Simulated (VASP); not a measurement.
Computed with PBEsol GGA, VASP's PBE PAW potentials (set 64) (plane waves; VASP).

VASP input:

**INCAR**
```
ALGO = Normal
EDIFF = 1E-6
EDIFFG = -0.01
ENCUT = 620
GGA = PS
IBRION = 2
ISIF = 3
ISMEAR = 0
LASPH = .True.
LATTICE_CONSTRAINTS = .FALSE. .FALSE. .TRUE.
LCHARG = .False.
LMAXMIX = 4
LREAL = .False.
LWAVE = .False.
NELM = 100
NSW = 30
PREC = Accurate
SIGMA = 0.05
SYSTEM = SnO2
```

KPOINTS:
```
Automatic mesh
0
G
 5 5 7
```

### POSCAR
```
SnO2
1
    4.9132831782     0.0000000000     0.0000000000
    0.0000000000     4.9132831782     0.0000000000
    0.0000000000     0.0000000000     3.1425202686
Sn O
2 4
Direct
  0.0000000000   0.0000000000   0.0000000000
  0.5000000000   0.5000000000   0.5000000000
  0.3063833544   0.3063833544   0.0000000000
  0.8063833544   0.1936166456   0.5000000000
  0.1936166456   0.8063833544   0.5000000000
  0.6936166456   0.6936166456   0.0000000000
```

POTCAR, in this order: Sn_d O (PBE.64 set). Program: vasp_std.

The run wrote:

OSZICAR:
```
       N       E                     dE             d eps       ncg     rms          rms(c)
DAV:   1     0.684763941113E+03    0.68476E+03   -0.29038E+04  1603   0.287E+03
DAV:   2     0.689198679248E+02   -0.61584E+03   -0.59442E+03  1617   0.734E+02
DAV:   3    -0.386715651915E+02   -0.10759E+03   -0.10556E+03  1706   0.242E+02
DAV:   4    -0.447497052217E+02   -0.60781E+01   -0.60441E+01  1778   0.624E+01
DAV:   5    -0.449325409173E+02   -0.18284E+00   -0.18277E+00  1816   0.114E+01    0.145E+01
DAV:   6    -0.395885682797E+02    0.53440E+01   -0.21640E+01  2392   0.693E+01    0.568E+00
DAV:   7    -0.396319280209E+02   -0.43360E-01   -0.17458E+00  1642   0.792E+00    0.318E+00
DAV:   8    -0.395905807917E+02    0.41347E-01   -0.28766E-01  2155   0.462E+00    0.736E-01
DAV:   9    -0.395761866088E+02    0.14394E-01   -0.73467E-02  2106   0.359E+00    0.132E-01
DAV:  10    -0.395766948951E+02   -0.50829E-03   -0.52667E-03  2287   0.701E-01    0.457E-02
DAV:  11    -0.395767248203E+02   -0.29925E-04   -0.25536E-04  2356   0.179E-01    0.212E-02
DAV:  12    -0.395767256993E+02   -0.87902E-06   -0.14619E-05  1893   0.328E-02    0.132E-02
DAV:  13    -0.395767231409E+02    0.25584E-05   -0.12001E-05  1839   0.357E-02    0.207E-03
DAV:  14    -0.395767232001E+02   -0.59283E-07   -0.78192E-07  1158   0.845E-03
   1 F= -.39576723E+02 E0= -.39576723E+02  d E =-.395767E+02
       N       E                     dE             d eps       ncg     rms          rms(c)
DAV:   1    -0.395967344340E+02   -0.20011E-01   -0.68444E-01  1903   0.107E+01    0.942E-01
DAV:   2    -0.395826277028E+02    0.14107E-01   -0.48693E-02  2127   0.240E+00    0.419E-01
DAV:   3    -0.395783033961E+02    0.43243E-02   -0.79424E-03  2117   0.166E+00    0.127E-01
DAV:   4    -0.395779021389E+02    0.40126E-03   -0.15631E-03  2174   0.576E-01    0.300E-02
DAV:   5    -0.395778974491E+02    0.46898E-05   -0.35256E-04  2121   0.202E-01    0.166E-02
DAV:   6    -0.395778908429E+02    0.66062E-05   -0.20806E-05  1784   0.395E-02    0.716E-03
DAV:   7    -0.395778903342E+02    0.50870E-06   -0.34126E-06  1607   0.221E-02
   2 F= -.39577890E+02 E0= -.39577890E+02  d E =-.116713E-02
       N       E                     dE             d eps       ncg     rms          rms(c)
DAV:   1    -0.395804160084E+02   -0.25252E-02   -0.77622E-02  1896   0.355E+00    0.318E-01
DAV:   2    -0.395788168671E+02    0.15991E-02   -0.55199E-03  2136   0.811E-01    0.142E-01
DAV:   3    -0.395783261436E+02    0.49072E-03   -0.90971E-04  2138   0.566E-01    0.428E-02
DAV:   4    -0.395782852881E+02    0.40856E-04   -0.17614E-04  2159   0.191E-01    0.102E-02
DAV:   5    -0.395782872073E+02   -0.19192E-05   -0.39928E-05  2136   0.680E-02    0.563E-03
DAV:   6    -0.395782872052E+02    0.21446E-08   -0.20459E-06  1137   0.130E-02
   3 F= -.39578287E+02 E0= -.39578287E+02  d E =-.156401E-02
       N       E                     dE             d eps       ncg     rms          rms(c)
DAV:   1    -0.395782841202E+02    0.30871E-05   -0.65320E-02  1624   0.152E+00    0.553E-02
DAV:   2    -0.395784465725E+02   -0.16245E-03   -0.18020E-03  1804   0.274E-01    0.227E-02
DAV:   3    -0.395784395854E+02    0.69870E-05   -0.27235E-05  2161   0.496E-02    0.141E-02
DAV:   4    -0.395784355708E+02    0.40146E-05   -0.13664E-05  2116   0.439E-02    0.234E-03
DAV:   5    -0.395784358051E+02   -0.23424E-06   -0.43673E-06  1614   0.156E-02
   4 F= -.39578436E+02 E0= -.39578436E+02  d E =-.148600E-03
```

**OUTCAR**
```
------------------------ aborting loop because EDIFF is reached ----------------------------------------
  FORCE on cell =-STRESS in cart. coord.  units (eV):
  Direction    XX          YY          ZZ          XY          YZ          ZX
  --------------------------------------------------------------------------------------
  Total       -3.6385318     -3.6385318     -0.0001596      0.0000000      0.0000000      0.0000000
  in kB      -76.5272435    -76.5272435     -0.0033566      0.0000000      0.0000000      0.0000000
  external PRESSURE =     -51.0192812 kB  Pullay stress =       0.0000000 kB
  volume of cell :       76.18
      direct lattice vectors                 reciprocal lattice vectors
     4.913283178  0.000000000  0.000000000     0.203529893  0.000000000  0.000000000
     0.000000000  4.913283178  0.000000000     0.000000000  0.203529893  0.000000000
     0.000000000  0.000000000  3.155564730     0.000000000  0.000000000  0.316900487
 POSITION                                       TOTAL-FORCE (eV/Angst)
 -----------------------------------------------------------------------------------
      0.00000      0.00000      3.15556         0.000000     -0.000000      0.000000
      2.45664      2.45664      1.57778         0.000000     -0.000000      0.000000
      1.50715      1.50715      0.00000         0.003908      0.003908     -0.000000
      3.96379      0.94949      1.57778         0.003908     -0.003908      0.000000
      0.94949      3.96379      1.57778        -0.003908      0.003908     -0.000000
      3.40613      3.40613      3.15556        -0.003908     -0.003908      0.000000
 -----------------------------------------------------------------------------------
    total drift:                                0.000000     -0.000000     -0.000000
  FREE ENERGIE OF THE ION-ELECTRON SYSTEM (eV)
  ---------------------------------------------------
  free  energy   TOTEN  =       -39.5784358051 eV

  energy  without entropy=      -39.5784358051  energy(sigma->0) =      -39.57843581

 reached required accuracy - stopping structural energy minimisation
```
(Selected blocks of OUTCAR.)

**CONTCAR**
```
SnO2
   1.00000000000000
     4.9132831782000004    0.0000000000000000    0.0000000000000000
     0.0000000000000000    4.9132831782000004    0.0000000000000000
     0.0000000000000000    0.0000000000000000    3.1555647295891798
  Sn              O
     2     4
Direct
     0.0000000000000000    0.0000000000000000    1.0000000000000000
     0.5000000000000000    0.5000000000000000    0.5000000000000000
     0.3067503089031456    0.3067503089031456    0.0000000000000000
     0.8067503089031456    0.1932496910968544    0.5000000000000000
     0.1932496910968544    0.8067503089031456    0.5000000000000000
     0.6932496910968544    0.6932496910968544    1.0000000000000000
```

**OUTCAR**
```
 val. band max:        5.2736709606   @ k =   0.0000   0.0000   0.0000

 cond. band min:       5.9340710392   @ k =   0.0000   0.0000   0.0000


 Fermi energy:         5.5295430340

 k-point     1 :       0.0000    0.0000    0.0000
  band No.  band energies     occupation
      1     -15.6999      2.00000
      2     -15.1115      2.00000
      3     -14.8135      2.00000
      4     -14.7830      2.00000
      5     -14.7830      2.00000
      6     -14.6882      2.00000
      7     -14.6811      2.00000
      8     -14.6225      2.00000
      9     -14.5966      2.00000
     10     -14.5966      2.00000
     11     -13.3266      2.00000
     12     -11.6569      2.00000
     13     -11.6569      2.00000
     14     -10.2111      2.00000
     15      -2.7962      2.00000
     16       1.1872      2.00000
     17       1.1872      2.00000
     18       1.7106      2.00000
     19       2.3301      2.00000
     20       3.0954      2.00000
     21       3.3158      2.00000
     22       4.1031      2.00000
     23       4.1031      2.00000
     24       4.4748      2.00000
     25       4.4748      2.00000
     26       5.2737      2.00000
     27       5.9341      0.00000
     28      11.1328      0.00000
     29      11.4028      0.00000
     30      11.4028      0.00000
     31      15.1315      0.00000

 k-point     2 :       0.2000    0.0000    0.0000
  band No.  band energies     occupation
      1     -15.6507      2.00000
      2     -15.1665      2.00000
      3     -14.8105      2.00000
      4     -14.7812      2.00000
      5     -14.7812      2.00000
      6     -14.7203      2.00000
      7     -14.6812      2.00000
      8     -14.6280      2.00000
      9     -14.5987      2.00000
     10     -14.5987      2.00000
     11     -13.2073      2.00000
     12     -11.8827      2.00000
     13     -11.4757      2.00000
     14     -10.2879      2.00000
     15      -2.5447      2.00000
     16       0.4910      2.00000
     17       1.3914      2.00000
...
```

Unless said otherwise, spin-orbit coupling is left out, though it shifts the bands of the heavy elements here.

The compound is SnO2 in the rutile structure. This cell is a film held at an in-plane strain of +3 % and +3 %. Symmetry was kept, so distortions that lower it aren't found.
